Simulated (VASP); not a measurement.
Computed with PBE GGA, VASP's PBE PAW potentials (set 64) (plane waves; VASP).

VASP ran on this input.

**INCAR**
```
ENCUT = 350
PREC = Normal
LREAL = .False.   # projection in real space or not
SIGMA = 0.05
GGA = PE
NELMIN = 4
LMAXMIX = 4   # l cut-off of mixed one-centre charges
ISMEAR = 0   # Gaussian
SYMPREC = 1E-4
LCHARG = .False.
EDIFF = 1E-6   # SCF stop (eV)
LORBIT = 11
LASPH = .True.
NELM = 100
LWAVE = .True.
LVHAR = .True.
ALGO = Normal   # blocked Davidson
SYSTEM = Ge(100) film of 5 layers, H-ended
```

POSCAR:
```
Ge(100) film of 5 layers, H-ended
1
    4.0729350000     0.0000000000     0.0000000000
    0.0000000000     4.0729350000     0.0000000000
    0.0000000000     0.0000000000    21.6820000000
Ge H
5 4
Direct
  0.0000000000   0.0000000000   0.3690520635
  0.5000000000   0.0000000000   0.4338031390
  0.5000000000   0.5000000000   0.5000000000
  0.0000000000   0.5000000000   0.5661968610
  0.0000000000   0.0000000000   0.6309479365
  0.0000000000   0.3012222469   0.3252909505
  0.0000000000   0.6987777531   0.3252909505
  0.3012222469   0.0000000000   0.6747090495
  0.6987777531   0.0000000000   0.6747090495
```

### KPOINTS
```
kpoints
0
G
8 8 1
0 0 0
```

POTCAR, in this order: Ge H (PBE.64 set). Program: vasp_std. Read from the step before: WAVECAR.

What will the output report for the number of irreducible k-points (NKPTS), largest plane-wave count, number of space-group operations, FFT grid (NGX, NGY, NGZ)?

```yaml
number of irreducible k-points (NKPTS): 15
largest_plane_wave_count: 5392
number_of_space_group_operations: 8
FFT grid (NGX, NGY, NGZ): 20 × 20 × 100
```

The cell is a thin slab with vacuum, built from Ge (diamond).
